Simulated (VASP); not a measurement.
Computed with TPSS meta-GGA, VASP's PBE PAW potentials (set 64) (plane waves; VASP).

The input files of a VASP run:

### POSCAR
```
MnAs
1
    1.8158130868    -3.1450800592     0.0000000000
    1.8158130868     3.1450800592     0.0000000000
    0.0000000000     0.0000000000     5.4958636380
Mn As
2 2
Direct
  0.0000000000   0.0000000000   0.5000000000
  0.0000000000   0.0000000000   0.0000000000
  0.3333330000   0.6666670000   0.2500000000
  0.6666670000   0.3333330000   0.7500000000
```

### INCAR
```
! general
SYSTEM  = MnAs
PREC    = Accurate
ENCUT   = 520
LREAL   = .False.
LASPH   = .True.

! electronic loop
EDIFF   = 1E-7
NELM    = 100
ALGO    = Normal
LMAXMIX = 4
LMIXTAU = .True.

! smearing
ISMEAR  = -5

! functional
METAGGA = TPSS

! spin
ISPIN   = 2
MAGMOM  = 3.0 3.0 -0.1 -0.1

! ions
ISIF    = 2

! output
LWAVE   = .False.
LCHARG  = .False.
LORBIT  = 11
NEDOS   = 601

! other
LEFG    = .True.
```

KPOINTS:
```
Automatic
0
Gamma
 11 11 6
```

**KPOINTS_OPT**
```
k-points along high-symmetry lines
6
Line-mode
Reciprocal
  0.000000   0.000000   0.000000 ! GAMMA
  0.000000   0.500000   0.000000 ! M

  0.000000   0.500000   0.000000 ! M
 -0.333333   0.666667   0.000000 ! K

 -0.333333   0.666667   0.000000 ! K
  0.000000   0.000000   0.000000 ! GAMMA

  0.000000   0.000000   0.000000 ! GAMMA
  0.000000   0.000000   0.500000 ! A

  0.000000   0.000000   0.500000 ! A
  0.000000   0.500000   0.500000 ! L

  0.000000   0.500000   0.500000 ! L
 -0.333333   0.666667   0.500000 ! H

 -0.333333   0.666667   0.500000 ! H
  0.000000   0.000000   0.500000 ! A

  0.000000   0.500000   0.500000 ! L
  0.000000   0.500000   0.000000 ! M

 -0.333333   0.666667   0.500000 ! H
 -0.333333   0.666667   0.000000 ! K
```

POTCAR, in this order: Mn_pv As (PBE.64 set). Program: vasp_std.

What VASP printed:

File OSZICAR:
```
       N       E                     dE             d eps       ncg     rms          rms(c)
DAV:   1     0.368188034130E+03    0.36819E+03   -0.21994E+04  6416   0.181E+03
DAV:   2    -0.132859413806E+02   -0.38147E+03   -0.36861E+03  6455   0.515E+02
DAV:   3    -0.409996128916E+02   -0.27714E+02   -0.26658E+02  8703   0.153E+02
DAV:   4    -0.418179132390E+02   -0.81830E+00   -0.81315E+00  7114   0.249E+01
DAV:   5    -0.418331136050E+02   -0.15200E-01   -0.15158E-01  8068   0.386E+00    0.145E+01
DAV:   6    -0.685267263930E+02   -0.26694E+02   -0.89593E+01  6404   0.118E+02    0.645E+00
DAV:   7    -0.602786664914E+02    0.82481E+01   -0.15540E+01  6830   0.351E+01    0.967E+00
DAV:   8    -0.594641961091E+02    0.81447E+00   -0.39337E+00  6671   0.245E+01    0.352E+00
DAV:   9    -0.594968968828E+02   -0.32701E-01   -0.23543E-01  6658   0.443E+00    0.213E+00
DAV:  10    -0.594786106789E+02    0.18286E-01   -0.86185E-02  6845   0.331E+00    0.101E+00
DAV:  11    -0.594855770195E+02   -0.69663E-02   -0.21387E-02  6840   0.158E+00    0.508E-01
DAV:  12    -0.594839472083E+02    0.16298E-02   -0.88291E-03  6843   0.899E-01    0.196E-01
DAV:  13    -0.594837137999E+02    0.23341E-03   -0.13498E-03  6841   0.372E-01    0.700E-02
DAV:  14    -0.594837062690E+02    0.75310E-05   -0.24305E-04  6573   0.150E-01    0.456E-02
DAV:  15    -0.594836922087E+02    0.14060E-04   -0.10594E-04  6841   0.106E-01    0.302E-02
DAV:  16    -0.594836887199E+02    0.34888E-05   -0.15642E-05  7120   0.401E-02    0.120E-02
DAV:  17    -0.594836899870E+02   -0.12671E-05   -0.69412E-06  6668   0.263E-02    0.467E-03
DAV:  18    -0.594836882882E+02    0.16988E-05   -0.12304E-06  6941   0.949E-03    0.301E-03
DAV:  19    -0.594836878367E+02    0.45150E-06   -0.13622E-07  4415   0.376E-03    0.143E-03
DAV:  20    -0.594836881289E+02   -0.29218E-06   -0.65130E-08  3279   0.271E-03    0.243E-04
DAV:  21    -0.594836879637E+02    0.16515E-06   -0.13145E-08  3255   0.107E-03    0.260E-04
DAV:  22    -0.594836879464E+02    0.17305E-07   -0.28640E-09  3251   0.467E-04
   1 F= -.59483688E+02 E0= -.59483688E+02  d E =0.000000E+00  mag=     5.7613
       N       E                     dE             ncg
```

File OUTCAR:
```
------------------------ aborting loop because EDIFF is reached ----------------------------------------
  FORCE on cell =-STRESS in cart. coord.  units (eV):
  Direction    XX          YY          ZZ          XY          YZ          ZX
  --------------------------------------------------------------------------------------
  Total        0.0685489      0.0685489      0.0102470      0.0000000     -0.0000000      0.0000000
  in kB        1.7496148      1.7496143      0.2615398      0.0000000     -0.0000000      0.0000000
  external PRESSURE =       1.2535896 kB  Pullay stress =       0.0000000 kB
  volume of cell :       62.77
      direct lattice vectors                 reciprocal lattice vectors
     1.815813087 -3.145080059  0.000000000     0.275358738 -0.158978465  0.000000000
     1.815813087  3.145080059  0.000000000     0.275358738  0.158978465  0.000000000
     0.000000000  0.000000000  5.495863638     0.000000000  0.000000000  0.181955024
 POSITION                                       TOTAL-FORCE (eV/Angst)
 -----------------------------------------------------------------------------------
      0.00000      0.00000      2.74793         0.000000      0.000000     -0.000000
      0.00000      0.00000      0.00000         0.000000     -0.000000     -0.000000
      1.81581      1.04836      1.37397        -0.000000     -0.000000     -0.000000
      1.81581     -1.04836      4.12190         0.000000      0.000000      0.000000
 -----------------------------------------------------------------------------------
    total drift:                                0.000000      0.000000      0.000000
  FREE ENERGIE OF THE ION-ELECTRON SYSTEM (eV)
  ---------------------------------------------------
  free  energy   TOTEN  =       -59.4836879464 eV

  energy  without entropy=      -59.4836879464  energy(sigma->0) =      -59.48368795

 total charge

# of ion       s       p       d       tot
------------------------------------------
    1        0.286   6.269   5.152  11.706
    2        0.286   6.269   5.152  11.706
    3        1.213   1.557   0.061   2.831
    4        1.213   1.557   0.061   2.831
--------------------------------------------------
tot          2.998  15.652  10.426  29.076

 magnetization (x)

# of ion       s       p       d       tot
------------------------------------------
    1        0.024   0.025   2.925   2.973
    2        0.024   0.025   2.925   2.973
    3       -0.000  -0.138   0.007  -0.131
    4       -0.000  -0.138   0.007  -0.131
--------------------------------------------------
tot          0.048  -0.226   5.863   5.685

 Electric field gradients after diagonalization (V/A^2)
 (convention: |V_zz| > |V_xx| > |V_yy|)
----------------------------------------------------------------------
 ion       V_xx      V_yy      V_zz     asymmetry (V_yy - V_xx)/ V_zz
----------------------------------------------------------------------
   1      22.216    22.203   -44.419       0.000
   2      22.216    22.203   -44.419       0.000
   3      -9.123    -9.122    18.245       0.000
   4      -9.123    -9.122    18.245       0.000
```
(Selected blocks of OUTCAR.)

### OUTCAR
```
 val. band max:        7.7729315461   @ k =   0.0909   0.0909   0.3333

 cond. band min:       7.5399081679   @ k =   0.2727   0.2727   0.1667


 Fermi energy:         7.6193098159

 spin component 1

 k-point     1 :       0.0000    0.0000    0.0000
  band No.  band energies     occupation
      1     -42.9152      1.00000
      2     -42.9152      1.00000
      3     -42.9011      1.00000
      4     -42.9011      1.00000
      5     -42.7055      1.00000
      6     -42.5672      1.00000
      7      -6.1912      1.00000
      8      -3.2491      1.00000
      9       0.7158      1.00000
     10       3.1748      1.00000
     11       3.1748      1.00000
     12       3.9146      1.00000
     13       4.4919      1.00000
     14       4.4919      1.00000
     15       4.8025      1.00000
     16       4.8026      1.00000
     17       5.8705      1.00000
     18       5.8705      1.00000
     19       7.3513      1.00000
     20       8.2823      0.00000
     21       8.2823      0.00000
     22       9.4186      0.00000
     23      10.8320      0.00000
     24      10.8320      0.00000
     25      11.4357      0.00000

 k-point     2 :       0.0909   -0.0000    0.0000
  band No.  band energies     occupation
      1     -42.9159      1.00000
      2     -42.9154      1.00000
      3     -42.9015      1.00000
      4     -42.9010      1.00000
      5     -42.7053      1.00000
      6     -42.5669      1.00000
      7      -6.0818      1.00000
      8      -3.2321      1.00000
      9       0.8447      1.00000
     10       3.1415      1.00000
     11       3.2086      1.00000
     12       3.8916      1.00000
     13       4.3989      1.00000
     14       4.4405      1.00000
     15       4.7029      1.00000
     16       4.8443      1.00000
     17       5.8155      1.00000
     18       5.8668      1.00000
     19       7.3254      1.00000
     20       7.6510      0.41790
     21       8.0953     -0.00826
...
```

For a metal the tetrahedron method with Blöchl corrections gives inexact stress and forces.

The compound is MnAs in the NiAs type structure. It was relaxed first, which changed the volume by -8 %.
